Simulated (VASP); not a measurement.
These are PBE GGA, VASP's PBE PAW potentials (set 64) (plane waves; VASP 6.6.1) values and carry that method's errors.

VASP ran on this input.

### INCAR
```
LWAVE=.FALSE.
LASPH=.TRUE.
ISIF=2   # forces and stress, cell fixed
NSW=120   # most ionic steps
SYSTEM=Zn32NSe31
ALGO=Fast   # Davidson, then RMM-DIIS
NELECT=573.0
EDIFF=1E-5   # SCF stop (eV)
IBRION=2
LMAXMIX=4   # l cut-off of mixed one-centre charges
GGA=PE
LREAL=Auto   # projection in real space or not
ISYM=0
ISPIN=2   # spin-polarised
LORBIT=10
ENCUT=400
EDIFFG=-0.03
ISMEAR=0
NELM=100   # most electronic steps
NELMIN=4
PREC=Normal
LCHARG=.FALSE.
MAGMOM=64*0.0156
NUPDOWN=1
SIGMA=0.05
```

File KPOINTS:
```
kpoints
0
gamma
 1 1 1
```

File POSCAR:
```
Zn32NSe31
1.0
 11.4825331920   0.0000000000   0.0000000000
  0.0000000000  11.4825331920   0.0000000000
  0.0000000000   0.0000000000  11.4825331920
Zn Se N
32 31 1
direct
  0.4988834151   0.0003220012   0.0003491898
  0.7490803189   0.2489673988   0.9993590067
  0.7491372376   0.9994305321   0.2495718423
  0.0000822795   0.9998290705   0.9997286138
  0.2501306439   0.2491229108   0.0002118690
  0.4993163481   0.4989262890   0.9992869823
  0.7527325255   0.7505191312   0.9991546906
  0.2503314437   0.0003704604   0.2488671914
  0.5209802787   0.2720108824   0.2719190019
  0.7387720825   0.4887497403   0.2632865140
  0.4993946878   0.9995110689   0.4992598541
  0.7342359111   0.2713699807   0.4854599372
  0.7522738067   0.9994863094   0.7504094404
  0.0006478042   0.5025172697   0.9990778582
  0.2497639791   0.7501157297   0.9997604508
  0.0009214843   0.2498048850   0.2502558596
  0.2490625836   0.4985881896   0.2493871802
  0.5002069572   0.7511512139   0.2499443456
  0.0002539685   0.9995176900   0.5024494030
  0.2494923960   0.2491578943   0.4993312639
  0.5158484690   0.4859256840   0.4901644857
  0.7497204738   0.7496076333   0.4999820471
  0.2496260083   0.9998134122   0.7502035791
  0.5000727366   0.2500352899   0.7508384618
  0.7501930083   0.4988719214   0.7493119734
  0.9999082624   0.7498665415   0.2482297130
  0.9992078663   0.4989792369   0.5004584328
  0.2489820261   0.7505845577   0.5028111797
  0.9992427948   0.2494751072   0.7493695365
  0.2492668553   0.5020608856   0.7505419278
  0.4985922712   0.7497433348   0.7499667794
  0.0001281075   0.7501252271   0.7502037949
  0.6256615716   0.1280756326   0.1277266878
  0.8703254872   0.3734546841   0.1295867614
  0.8726020922   0.1272956998   0.3724186134
  0.1249537305   0.1249654770   0.1250567645
  0.3757094904   0.3769086125   0.1255233145
  0.6229132285   0.6210859215   0.1291082332
  0.8749760700   0.8747358566   0.1252112349
  0.3781876347   0.1283106482   0.3753354471
  0.8691873596   0.6194931110   0.3743982058
  0.6225627662   0.1269830646   0.6226334351
  0.8709022614   0.3733426981   0.6206216918
  0.8751472794   0.1249395045   0.8748392884
  0.1247688845   0.6252046341   0.1252832711
  0.3750392855   0.8749807371   0.1251136006
  0.1252840610   0.3754362652   0.3749385603
  0.3763824885   0.6240485390   0.3711476069
  0.6251535076   0.8752244948   0.3750449226
  0.1249281013   0.1249587376   0.6249737556
  0.3788263950   0.3742854616   0.6208275764
  0.6244923502   0.6214016674   0.6205584553
  0.8751050205   0.8758327557   0.6249624915
  0.3750755929   0.1249745158   0.8748567725
  0.6251245824   0.3753981306   0.8751958785
  0.8749928599   0.6253687750   0.8759550193
  0.1249599219   0.8746626107   0.3748246363
  0.1260574662   0.6254186535   0.6248632040
  0.3752311928   0.8747733848   0.6247995265
  0.1250266353   0.3747429949   0.8752497384
  0.3751666267   0.6252805333   0.8746529709
  0.6248774421   0.8747496219   0.8750462494
  0.1251413666   0.8751298927   0.8750628987
  0.6163232157   0.3597952042   0.3710657810
```

POTCAR, in this order: Zn Se N (PBE.64 set). Program: vasp_gam.

Output

### OSZICAR
```
...
RMM:   6    -0.194788486186E+03   -0.76124E-05   -0.42367E-04  1328   0.288E-02    0.390E-02
RMM:   7    -0.194788485608E+03    0.57839E-06   -0.73151E-05  1022   0.125E-02
   4 F= -.19478849E+03 E0= -.19475100E+03  d E =-.541478E+00  mag=     1.0000
       N       E                     dE             d eps       ncg     rms          rms(c)
DAV:   1    -0.194881317908E+03   -0.92832E-01   -0.91611E+01  1376   0.139E+01    0.138E+00
RMM:   2    -0.194965734897E+03   -0.84417E-01   -0.88905E-01  1376   0.162E+00    0.840E-01
RMM:   3    -0.194971862213E+03   -0.61273E-02   -0.10098E-01  1380   0.558E-01    0.418E-01
RMM:   4    -0.194971942809E+03   -0.80597E-04   -0.18006E-02  1402   0.270E-01    0.346E-01
RMM:   5    -0.194971531656E+03    0.41115E-03   -0.48349E-03  1378   0.124E-01    0.911E-02
RMM:   6    -0.194971635243E+03   -0.10359E-03   -0.10275E-03  1390   0.490E-02    0.595E-02
RMM:   7    -0.194971625677E+03    0.95656E-05   -0.18373E-04  1154   0.243E-02    0.238E-02
RMM:   8    -0.194971629094E+03   -0.34162E-05   -0.93657E-05  1058   0.131E-02
   5 F= -.19497163E+03 E0= -.19493341E+03  d E =-.183143E+00  mag=     1.0000
       N       E                     dE             d eps       ncg     rms          rms(c)
DAV:   1    -0.194974058778E+03   -0.24331E-02   -0.33684E+01  1424   0.869E+00    0.834E-01
RMM:   2    -0.195003937202E+03   -0.29878E-01   -0.31862E-01  1376   0.972E-01    0.601E-01
RMM:   3    -0.195005912535E+03   -0.19753E-02   -0.36490E-02  1379   0.333E-01    0.288E-01
RMM:   4    -0.195005813736E+03    0.98799E-04   -0.66767E-03  1395   0.164E-01    0.223E-01
RMM:   5    -0.195005706518E+03    0.10722E-03   -0.18311E-03  1379   0.793E-02    0.599E-02
RMM:   6    -0.195005747012E+03   -0.40494E-04   -0.39565E-04  1343   0.301E-02    0.346E-02
RMM:   7    -0.195005744391E+03    0.26207E-05   -0.74509E-05  1041   0.161E-02
   6 F= -.19500574E+03 E0= -.19496753E+03  d E =-.217259E+00  mag=     1.0000
       N       E                     dE             d eps       ncg     rms          rms(c)
DAV:   1    -0.195038535149E+03   -0.32788E-01   -0.34588E+01  1376   0.878E+00    0.123E+00
RMM:   2    -0.195097749219E+03   -0.59214E-01   -0.63619E-01  1376   0.128E+00    0.698E-01
RMM:   3    -0.195101476458E+03   -0.37272E-02   -0.73663E-02  1382   0.456E-01    0.373E-01
RMM:   4    -0.195101430009E+03    0.46448E-04   -0.11179E-02  1404   0.202E-01    0.307E-01
RMM:   5    -0.195101156527E+03    0.27348E-03   -0.29133E-03  1378   0.996E-02    0.107E-01
RMM:   6    -0.195101213242E+03   -0.56714E-04   -0.68718E-04  1349   0.401E-02    0.659E-02
RMM:   7    -0.195101203556E+03    0.96859E-05   -0.19799E-04  1238   0.271E-02    0.175E-02
RMM:   8    -0.195101207865E+03   -0.43096E-05   -0.45277E-05   977   0.936E-03
   7 F= -.19510121E+03 E0= -.19506275E+03  d E =-.954635E-01  mag=     1.0000
       N       E                     dE             d eps       ncg     rms          rms(c)
DAV:   1    -0.195100351157E+03    0.85240E-03   -0.69028E+00  1424   0.384E+00    0.537E-01
RMM:   2    -0.195111828260E+03   -0.11477E-01   -0.12407E-01  1376   0.563E-01    0.345E-01
RMM:   3    -0.195112489201E+03   -0.66094E-03   -0.14140E-02  1382   0.199E-01    0.174E-01
RMM:   4    -0.195112458199E+03    0.31002E-04   -0.20433E-03  1389   0.816E-02    0.131E-01
RMM:   5    -0.195112431001E+03    0.27198E-04   -0.55240E-04  1361   0.428E-02    0.423E-02
RMM:   6    -0.195112442944E+03   -0.11943E-04   -0.12761E-04  1134   0.175E-02    0.263E-02
RMM:   7    -0.195112442059E+03    0.88575E-06   -0.35686E-05   944   0.115E-02
   8 F= -.19511244E+03 E0= -.19507395E+03  d E =-.106698E+00  mag=     1.0000
       N       E                     dE             d eps       ncg     rms          rms(c)
DAV:   1    -0.195112937433E+03   -0.49449E-03   -0.63328E+00  1376   0.404E+00    0.585E-01
RMM:   2    -0.195125814689E+03   -0.12877E-01   -0.13942E-01  1376   0.607E-01    0.359E-01
RMM:   3    -0.195126592806E+03   -0.77812E-03   -0.16358E-02  1384   0.217E-01    0.191E-01
RMM:   4    -0.195126601906E+03   -0.91001E-05   -0.23459E-03  1391   0.903E-02    0.137E-01
RMM:   5    -0.195126567960E+03    0.33946E-04   -0.58808E-04  1381   0.474E-02    0.577E-02
RMM:   6    -0.195126579272E+03   -0.11311E-04   -0.14232E-04  1152   0.180E-02    0.277E-02
RMM:   7    -0.195126577763E+03    0.15083E-05   -0.40416E-05   969   0.108E-02
   9 F= -.19512658E+03 E0= -.19508803E+03  d E =-.141357E-01  mag=     1.0000
       N       E                     dE             d eps       ncg     rms          rms(c)
DAV:   1    -0.195126578245E+03    0.10264E-05   -0.55061E-02  1464   0.374E-01    0.519E-02
RMM:   2    -0.195126690810E+03   -0.11256E-03   -0.12104E-03  1374   0.569E-02    0.321E-02
RMM:   3    -0.195126696961E+03   -0.61503E-05   -0.14001E-04  1147   0.204E-02    0.184E-02
RMM:   4    -0.195126696958E+03    0.29540E-08   -0.23379E-05   886   0.928E-03
  10 F= -.19512670E+03 E0= -.19508814E+03  d E =-.142549E-01  mag=     1.0000
       N       E                     dE             d eps       ncg     rms          rms(c)
DAV:   1    -0.195128504372E+03   -0.18074E-02   -0.19453E+00  1408   0.247E+00    0.280E-01
RMM:   2    -0.195131162806E+03   -0.26584E-02   -0.29018E-02  1376   0.294E-01    0.144E-01
RMM:   3    -0.195131397364E+03   -0.23456E-03   -0.34896E-03  1384   0.107E-01    0.848E-02
RMM:   4    -0.195131399502E+03   -0.21380E-05   -0.48539E-04  1392   0.461E-02    0.610E-02
RMM:   5    -0.195131391283E+03    0.82185E-05   -0.13055E-04  1223   0.238E-02    0.235E-02
RMM:   6    -0.195131394277E+03   -0.29942E-05   -0.31223E-05   921   0.922E-03
  11 F= -.19513139E+03 E0= -.19509283E+03  d E =-.469732E-02  mag=     1.0000
       N       E                     dE             d eps       ncg     rms          rms(c)
DAV:   1    -0.195131230013E+03    0.16127E-03   -0.47963E-01  1424   0.123E+00    0.141E-01
RMM:   2    -0.195131899622E+03   -0.66961E-03   -0.72889E-03  1376   0.148E-01    0.729E-02
RMM:   3    -0.195131957571E+03   -0.57949E-04   -0.86792E-04  1382   0.540E-02    0.429E-02
RMM:   4    -0.195131959137E+03   -0.15660E-05   -0.13286E-04  1281   0.244E-02    0.320E-02
RMM:   5    -0.195131956519E+03    0.26180E-05   -0.34619E-05   937   0.127E-02
  12 F= -.19513196E+03 E0= -.19509339E+03  d E =-.525956E-02  mag=     1.0000
       N       E                     dE             d eps       ncg     rms          rms(c)
DAV:   1    -0.195132420211E+03   -0.46107E-03   -0.11238E+00  1376   0.189E+00    0.165E-01
RMM:   2    -0.195133472464E+03   -0.10523E-02   -0.11429E-02  1376   0.192E-01    0.983E-02
RMM:   3    -0.195133571845E+03   -0.99381E-04   -0.14106E-03  1382   0.688E-02    0.557E-02
RMM:   4    -0.195133569558E+03    0.22878E-05   -0.18528E-04  1388   0.285E-02    0.395E-02
RMM:   5    -0.195133566593E+03    0.29642E-05   -0.54591E-05  1046   0.150E-02
  13 F= -.19513357E+03 E0= -.19509500E+03  d E =-.161007E-02  mag=     1.0000
       N       E                     dE             d eps       ncg     rms          rms(c)
DAV:   1    -0.195133578336E+03   -0.87787E-05   -0.67769E-02  1440   0.463E-01    0.447E-02
RMM:   2    -0.195133642782E+03   -0.64446E-04   -0.71328E-04  1376   0.478E-02    0.277E-02
RMM:   3    -0.195133649771E+03   -0.69884E-05   -0.91428E-05  1136   0.173E-02    0.147E-02
RMM:   4    -0.195133650077E+03   -0.30644E-06   -0.13247E-05   829   0.714E-03
  14 F= -.19513365E+03 E0= -.19509509E+03  d E =-.169356E-02  mag=     1.0000
       N       E                     dE             d eps       ncg     rms          rms(c)
DAV:   1    -0.195133666717E+03   -0.16946E-04   -0.28960E-01  1384   0.949E-01    0.919E-02
RMM:   2    -0.195134014755E+03   -0.34804E-03   -0.38072E-03  1376   0.108E-01    0.562E-02
RMM:   3    -0.195134038222E+03   -0.23467E-04   -0.44710E-04  1374   0.384E-02    0.310E-02
RMM:   4    -0.195134036986E+03    0.12360E-05   -0.63644E-05  1053   0.165E-02
  15 F= -.19513404E+03 E0= -.19509547E+03  d E =-.386909E-03  mag=     1.0000
```

File OUTCAR:
```
------------------------ aborting loop because EDIFF is reached ----------------------------------------
  FORCE on cell =-STRESS in cart. coord.  units (eV):
  Direction    XX          YY          ZZ          XY          YZ          ZX
  --------------------------------------------------------------------------------------
  Total      -27.2208020    -27.2198527    -27.2128296      0.0434246      0.0230817      0.0453771
  in kB      -28.8070224    -28.8060178    -28.7985854      0.0459551      0.0244267      0.0480213
  external PRESSURE =     -28.8038752 kB  Pullay stress =       0.0000000 kB
  volume of cell :     1513.96
      direct lattice vectors                 reciprocal lattice vectors
    11.482533192  0.000000000  0.000000000     0.087088797  0.000000000  0.000000000
     0.000000000 11.482533192  0.000000000     0.000000000  0.087088797  0.000000000
     0.000000000  0.000000000 11.482533192     0.000000000  0.000000000  0.087088797
  FREE ENERGIE OF THE ION-ELECTRON SYSTEM (eV)
  ---------------------------------------------------
  free  energy   TOTEN  =      -195.1340369858 eV

  energy  without entropy=     -195.0569062937  energy(sigma->0) =     -195.09547164

 total charge

# of ion       s       p       d       tot
------------------------------------------
    1        0.512   0.403   9.776  10.690
    2        0.516   0.414   9.775  10.705
    3        0.516   0.414   9.775  10.705
    4        0.515   0.413   9.777  10.704
    5        0.512   0.403   9.776  10.690
    6        0.516   0.414   9.775  10.705
    7        0.512   0.402   9.776  10.690
    8        0.512   0.403   9.776  10.690
    9        0.509   0.389   9.785  10.683
   10        0.509   0.388   9.785  10.681
   11        0.516   0.414   9.775  10.705
   12        0.509   0.388   9.785  10.682
   13        0.512   0.402   9.776  10.690
   14        0.512   0.402   9.776  10.690
   15        0.515   0.413   9.777  10.704
   16        0.516   0.414   9.775  10.705
   17        0.516   0.414   9.775  10.705
   18        0.516   0.414   9.775  10.705
   19        0.512   0.402   9.776  10.690
   20        0.516   0.414   9.775  10.705
   21        0.508   0.388   9.785  10.682
   22        0.516   0.414   9.775  10.705
   23        0.515   0.413   9.777  10.704
   24        0.516   0.414   9.775  10.705
   25        0.516   0.414   9.775  10.705
   26        0.512   0.402   9.776  10.690
   27        0.516   0.414   9.775  10.705
   28        0.512   0.403   9.776  10.690
   29        0.512   0.402   9.776  10.690
   30        0.512   0.402   9.776  10.690
   31        0.512   0.402   9.776  10.690
   32        0.515   0.413   9.777  10.704
   33        1.438   2.380   0.024   3.841
   34        1.438   2.380   0.024   3.841
   35        1.438   2.380   0.024   3.841
   36        1.435   2.391   0.025   3.852
   37        1.437   2.380   0.024   3.841
   38        1.437   2.380   0.024   3.841
   39        1.435   2.391   0.025   3.852
   40        1.438   2.380   0.024   3.841
   41        1.438   2.380   0.024   3.841
   42        1.438   2.380   0.024   3.841
   43        1.438   2.380   0.024   3.841
   44        1.435   2.391   0.025   3.852
   45        1.435   2.391   0.025   3.852
   46        1.435   2.391   0.025   3.852
   47        1.436   2.388   0.025   3.849
   48        1.437   2.380   0.024   3.841
   49        1.436   2.388   0.025   3.849
   50        1.435   2.391   0.025   3.852
   51        1.437   2.380   0.024   3.841
   52        1.437   2.380   0.024   3.841
   53        1.435   2.391   0.025   3.852
   54        1.435   2.391   0.025   3.852
   55        1.436   2.388   0.025   3.849
   56        1.435   2.391   0.025   3.852
   57        1.435   2.383   0.024   3.842
   58        1.435   2.392   0.025   3.852
   59        1.435   2.391   0.025   3.852
   60        1.435   2.383   0.024   3.842
   61        1.435   2.391   0.025   3.852
   62        1.435   2.383   0.024   3.842
   63        1.435   2.394   0.026   3.855
   64        1.236   2.338   0.000   3.574
--------------------------------------------------
tot         62.178  89.298 313.628 465.104

 magnetization (x)

# of ion       s       p       d       tot
------------------------------------------
    1       -0.001   0.000   0.003   0.002
    2       -0.001   0.000   0.003   0.003
    3       -0.001   0.000   0.003   0.003
    4       -0.001   0.000   0.003   0.003
    5       -0.001   0.000   0.003   0.002
    6       -0.001   0.000   0.003   0.003
    7       -0.001   0.000   0.003   0.002
    8       -0.001   0.000   0.003   0.002
    9       -0.001   0.000   0.004   0.003
   10       -0.001   0.000   0.004   0.003
   11       -0.001   0.000   0.003   0.003
   12       -0.001   0.000   0.004   0.003
   13       -0.001   0.000   0.003   0.002
   14       -0.001   0.000   0.003   0.002
   15       -0.001   0.000   0.003   0.003
   16       -0.001   0.000   0.003   0.003
   17       -0.001   0.000   0.003   0.003
...
```
(Selected blocks of OUTCAR.)

File CONTCAR:
```
Zn32NSe31
   1.00000000000000
    11.4825331920000000    0.0000000000000000    0.0000000000000000
     0.0000000000000000   11.4825331920000000    0.0000000000000000
     0.0000000000000000    0.0000000000000000   11.4825331920000000
  Zn              Se              N
    32    31     1
Direct
     0.5012471714745147    0.0023941627019936    0.0024474873216726
     0.7498565073607311    0.2498968300356063    0.0022004302260527
     0.7498575411820927    0.0022876152719499    0.2499613651176385
     0.9995907093173264    0.0001051122793570    0.0001937075470692
     0.2521563528152816    0.2512056364679106    0.0022758426810392
     0.4998703033369181    0.4999009439089053    0.0021113877992563
     0.7484947757100048    0.7474225916291793    0.0024278775859459
     0.2522418733367419    0.0022939627028262    0.2512483007549044
     0.5242102970947058    0.2748666043082148    0.2746402330199402
     0.7249273076244006    0.4752181473784194    0.2746145585807995
     0.4998864150933973    0.0021206419768006    0.4999073335604916
     0.7246267499678457    0.2748298955886589    0.4751187134337455
     0.7485584862668530    0.0023603824381219    0.7474701157392916
     0.9973468694746951    0.4985547582076194    0.0024435229993483
     0.2500838407833224    0.7496847953528639    0.0001836157051269
     0.9976151262153161    0.2499874036808852    0.2500080384351883
     0.2520583501699387    0.4999361278771277    0.2499330269606095
     0.4999296302802222    0.7476631505173662    0.2500088382150358
     0.9972899633686588    0.0024868907571655    0.4985352557244995
     0.2520325094298247    0.2499086690724141    0.4999189372391988
     0.5241976904662109    0.4752344225052808    0.4753504048157884
     0.7498565091252239    0.7476227562460440    0.4999616662167911
     0.2501146309155888    0.0001413691700237    0.7496472222678054
     0.4999281577604677    0.2499543302136877    0.7477605204276563
     0.7499280144090170    0.4999223164972583    0.7476264204806421
     0.9973578649777290    0.7474460768273845    0.2513706407224747
     0.9975757164981879    0.4998913663848852    0.4999694903329237
     0.2522787172736563    0.7474771333180609    0.4985892418407930
     0.9972944613082060    0.2513378320305412    0.7473979579349750
     0.2522139733686630    0.4986509031810805    0.7475817768158578
     0.5012841035326234    0.7475337637169517    0.7475278178405091
     0.9996489164869801    0.7497139190776910    0.7497132633076223
     0.6227978123864103    0.1305756110849804    0.1305612525931366
     0.8691736950765434    0.3768793764657224    0.1305725643015322
     0.8691056503001523    0.1306195548538227    0.3769492487632023
     0.1248588604245404    0.1253217385662580    0.1253688826514824
     0.3802807143046552    0.3729802851867601    0.1303717147260047
     0.6267269585473841    0.6192946222899732    0.1304676852642404
     0.8744454186478102    0.8749188149562805    0.1253847210275014
     0.3804000356998080    0.1304758839910869    0.3729359038476758
     0.8691851097778422    0.6192557467806622    0.3729467071764503
     0.6267575218855235    0.1304682705852553    0.6193290505713667
     0.8690276183082430    0.3728541205451921    0.6191383362526859
     0.8744918243846433    0.1253259788199101    0.8749202303656980
     0.1248226886726037    0.6245537860345162    0.1253530059509573
     0.3753033261937397    0.8749460775561059    0.1253609715985702
     0.1248848113980371    0.3749461155060697    0.3749622697671238
     0.3803311389758419    0.6193647462393529    0.3768590808976601
     0.6249243217701345    0.8749495734196497    0.3749436350069925
     0.1248137265290084    0.1253230674168398    0.6245570968541979
     0.3803340156083938    0.3768007336286323    0.6194485974367659
     0.6228156271107281    0.6193169487977768    0.6193538280917127
     0.8744943291230922    0.8749638665600973    0.6245360440344762
     0.3752791705119957    0.1253031923998653    0.8749806733763874
     0.6249352821032867    0.3749510204891326    0.8749490273834937
     0.8744944128045806    0.6245389591471239    0.8749692291097196
     0.1248508080200075    0.8749752293910534    0.3749843644002020
     0.1248800923393523    0.6245361253386652    0.6245520180636362
     0.3752854478985467    0.8748916751012499    0.6245457695461712
     0.1248080916583672    0.3749420233319974    0.8749305814798294
     0.3752825204676106    0.6245687380562382    0.8749154049875444
     0.6249235325821078    0.8749765459718089    0.8749851387513279
     0.1249004462303847    0.8749486422626196    0.8749483220833015
     0.6244004537332697    0.3749984178030073    0.3748086316882684
```

At this cut-off the stress carries a Pulay error, which pulls relaxed volumes low. The cell is charged, with a uniform compensating background, and neither the total energy nor the pressure is corrected for it, so the printed pressure isn't a physical one. The supercell is sampled at Γ alone, which is coarse: total energies, pressure and levels can be off, energies of defects by several tenths of an eV.

The cell is a supercell with a defect, built from ZnSe (zinc blende): N_Se, charge +2. Nitrogen on a selenium site is an acceptor, and here the holes aren't bound to it: the moment is spread almost evenly over all Se atoms (about 0.02 μB each, as on N), so they sit in the host's valence band. This is no localised +2 state of the defect. The total moment was held at 1 μB, and no other was tried in this run.
